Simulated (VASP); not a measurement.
All values below come from r2SCAN meta-GGA, VASP's PBE PAW potentials (set 64) (plane waves; VASP 6.6.1).

VASP ran on this input.

**INCAR**
```
! general
SYSTEM   =  AlN
PREC     =  Accurate
ENCUT    =  400   ! plane-wave cut-off (eV)
LREAL    =  .FALSE.
LASPH    =  .TRUE.   ! aspherical one-centre terms

! electronic loop
EDIFF    =  1E-6   ! SCF stop (eV)
NELM     =  100   ! most electronic steps
ALGO     =  Normal   ! blocked Davidson
LMIXTAU  =  .TRUE.

! smearing
ISMEAR   =  1   ! Methfessel-Paxton
SIGMA    =  0.272   ! width (eV)

! functional
METAGGA  =  R2SCAN

! ions
ISIF     =  2   ! forces and stress, cell fixed

! output
LWAVE    =  .FALSE.
LCHARG   =  .FALSE.
```

POSCAR:
```
AlN
1
    3.1485180000     0.0000000000     0.0000000000
   -1.5742590000     2.7266960000     0.0000000000
    0.0000000000     0.0000000000    15.4496430000
Al N
6 6
Direct
  0.0000000000   0.0000000000   0.0000000000
  0.0000000000   0.0000000000   0.5000000000
  0.6666670000   0.3333330000   0.8332500000
  0.3333330000   0.6666670000   0.3332500000
  0.6666670000   0.3333330000   0.1665000000
  0.3333330000   0.6666670000   0.6665000000
  0.0000000000   0.0000000000   0.8746000000
  0.0000000000   0.0000000000   0.3746000000
  0.6666670000   0.3333330000   0.7078500000
  0.3333330000   0.6666670000   0.2078500000
  0.6666670000   0.3333330000   0.0415000000
  0.3333330000   0.6666670000   0.5415000000
```

**KPOINTS**
```
Automatic
0
gamma
10 10 2
```

POTCAR, in this order: Al N (PBE.64 set). Program: vasp_std.

What VASP printed:

OSZICAR:
```
       N       E                     dE             d eps       ncg     rms          rms(c)
DAV:   1     0.137114318678E+03    0.13711E+03   -0.19607E+04  1744   0.114E+03
DAV:   2    -0.124208993916E+03   -0.26132E+03   -0.24811E+03  2372   0.245E+02
DAV:   3    -0.139984263152E+03   -0.15775E+02   -0.15700E+02  2121   0.677E+01
DAV:   4    -0.140174515123E+03   -0.19025E+00   -0.19007E+00  2072   0.833E+00
DAV:   5    -0.140178136514E+03   -0.36214E-02   -0.36209E-02  2130   0.112E+00    0.207E+01
DAV:   6    -0.120039002179E+03    0.20139E+02   -0.52747E+01  1974   0.320E+01    0.929E+00
DAV:   7    -0.118363316922E+03    0.16757E+01   -0.18706E+00  2163   0.818E+00    0.573E+00
DAV:   8    -0.120216845028E+03   -0.18535E+01   -0.55040E-01  1778   0.655E+00    0.258E+00
DAV:   9    -0.118803127983E+03    0.14137E+01   -0.58775E-01  1813   0.524E+00    0.107E+00
DAV:  10    -0.114142614268E+03    0.46605E+01   -0.45078E-01  1736   0.509E+00    0.874E-01
DAV:  11    -0.114312565071E+03   -0.16995E+00   -0.57987E-02  1792   0.211E+00    0.842E-01
DAV:  12    -0.114227076439E+03    0.85489E-01   -0.14736E-03  2128   0.332E-01    0.772E-01
DAV:  13    -0.114218897976E+03    0.81785E-02   -0.33746E-03  1918   0.423E-01    0.533E-01
DAV:  14    -0.114050601719E+03    0.16830E+00   -0.17009E-01  1736   0.299E+00    0.534E-01
DAV:  15    -0.114693659081E+03   -0.64306E+00   -0.19591E-01  1750   0.316E+00    0.786E-01
DAV:  16    -0.114668941666E+03    0.24717E-01   -0.31825E-03  2128   0.379E-01    0.755E-01
DAV:  17    -0.114672540236E+03   -0.35986E-02   -0.53502E-05  2051   0.490E-02    0.757E-01
DAV:  18    -0.114668352121E+03    0.41881E-02   -0.75654E-05  2051   0.627E-02    0.783E-01
DAV:  19    -0.114664980405E+03    0.33717E-02   -0.52085E-04  2051   0.129E-01    0.916E-01
DAV:  20    -0.114693993700E+03   -0.29013E-01   -0.21061E-03  1792   0.326E-01    0.713E-01
DAV:  21    -0.114741253114E+03   -0.47259E-01   -0.15703E-02  1736   0.894E-01    0.179E-01
DAV:  22    -0.114744417515E+03   -0.31644E-02   -0.23968E-03  2113   0.279E-01    0.155E-01
DAV:  23    -0.114744764124E+03   -0.34661E-03   -0.17163E-04  2101   0.100E-01    0.161E-01
DAV:  24    -0.114744697247E+03    0.66877E-04   -0.26914E-04  1995   0.120E-01    0.511E-02
DAV:  25    -0.114745057892E+03   -0.36064E-03   -0.30783E-04  1806   0.106E-01    0.931E-02
DAV:  26    -0.114745224471E+03   -0.16658E-03   -0.16962E-05  2093   0.292E-02    0.803E-02
DAV:  27    -0.114745214465E+03    0.10006E-04   -0.54994E-05  2030   0.387E-02    0.349E-02
DAV:  28    -0.114745387928E+03   -0.17346E-03   -0.77601E-05  1792   0.609E-02    0.232E-02
DAV:  29    -0.114745266695E+03    0.12123E-03   -0.22683E-05  1883   0.387E-02    0.890E-03
DAV:  30    -0.114745292184E+03   -0.25489E-04   -0.35437E-06  1677   0.146E-02    0.417E-03
DAV:  31    -0.114745289713E+03    0.24705E-05   -0.73428E-07   987   0.562E-03    0.237E-03
DAV:  32    -0.114745289000E+03    0.71374E-06   -0.82141E-07   952   0.490E-03
   1 F= -.11474529E+03 E0= -.11475344E+03  d E =0.244432E-01
```

### OUTCAR
```
------------------------ aborting loop because EDIFF is reached ----------------------------------------
  FORCE on cell =-STRESS in cart. coord.  units (eV):
  Direction    XX          YY          ZZ          XY          YZ          ZX
  --------------------------------------------------------------------------------------
  Total      -12.1054528    -12.1054477    -13.7186475      0.0000000      0.0000000      0.0000000
  in kB     -146.2279096   -146.2278482   -165.7145066      0.0000000      0.0000000      0.0000000
  external PRESSURE =    -152.7234215 kB  Pullay stress =       0.0000000 kB
  volume of cell :      132.64
      direct lattice vectors                 reciprocal lattice vectors
     3.148518000  0.000000000  0.000000000     0.317609745  0.183372110  0.000000000
    -1.574259000  2.726696000  0.000000000     0.000000000  0.366744221  0.000000000
     0.000000000  0.000000000 15.449643000     0.000000000  0.000000000  0.064726415
  FREE ENERGIE OF THE ION-ELECTRON SYSTEM (eV)
  ---------------------------------------------------
  free  energy   TOTEN  =      -114.7452889995 eV

  energy  without entropy=     -114.7697322196  energy(sigma->0) =     -114.75343674
```
(Selected blocks of OUTCAR.)

OUTCAR:
```
 val. band max:        5.1806275196   @ k =   0.0000   0.0000   0.0000

 cond. band min:       9.5558204794   @ k =   0.0000   0.0000   0.0000


 Fermi energy:         5.2636527663

 k-point     1 :       0.0000    0.0000    0.0000
  band No.  band energies     occupation
      1     -10.2673      2.00000
      2      -9.9347      2.00000
      3      -9.8586      2.00000
      4      -9.0294      2.00000
      5      -8.9699      2.00000
      6      -8.4213      2.00000
      7      -0.5103      2.00000
      8       0.6722      2.00000
      9       0.7573      2.00000
     10       3.2984      2.00000
     11       3.3805      2.00000
     12       4.6544      2.00683
     13       4.6544      2.00683
     14       4.7385      2.01987
     15       4.7385      2.01987
     16       4.8243      2.04471
     17       4.8243      2.04471
     18       5.0109      2.03229
     19       5.0109      2.03228
     20       5.0755      1.91399
     21       5.0755      1.91398
     22       5.1801      1.49349
     23       5.1801      1.49348
     24       5.1806      1.49091
     25       9.5558     -0.00000
     26      10.9762      0.00000
     27      11.1106      0.00000
     28      12.3667      0.00000
     29      12.6133      0.00000
     30      12.7237      0.00000
     31      15.7638      0.00000

 k-point     2 :       0.1000    0.0000    0.0000
  band No.  band energies     occupation
      1     -10.1459      2.00000
      2      -9.8209      2.00000
      3      -9.7445      2.00000
      4      -8.9389      2.00000
      5      -8.8790      2.00000
      6      -8.3512      2.00000
      7      -0.3589      2.00000
      8       0.7498      2.00000
      9       0.8352      2.00000
     10       3.1334      2.00000
     11       3.2058      2.00000
     12       4.1084      2.00000
     13       4.2722      2.00000
     14       4.3519      2.00002
     15       4.4851      2.00039
     16       4.5429      2.00115
     17       4.6037      2.00320
...
```

At this cut-off the stress carries a Pulay error, which pulls relaxed volumes low. The wide Methfessel-Paxton smearing doesn't suit this gapped crystal: the occupations of 1.49 at the valence band top and above 2 just below it, and the Fermi level close to the band edge, are artefacts of the smearing, not signs of a metal or of doping.

The structure was generated: AlN was put into an ordered model structure, which need not be its known phase. The cell was not relaxed at this level. The run is one of a series of settings (LMIXTAU = .TRUE., METAGGA = R2SCAN, POTCAR Al N (PBE.64 set) against the base run), some of them coarse on purpose.
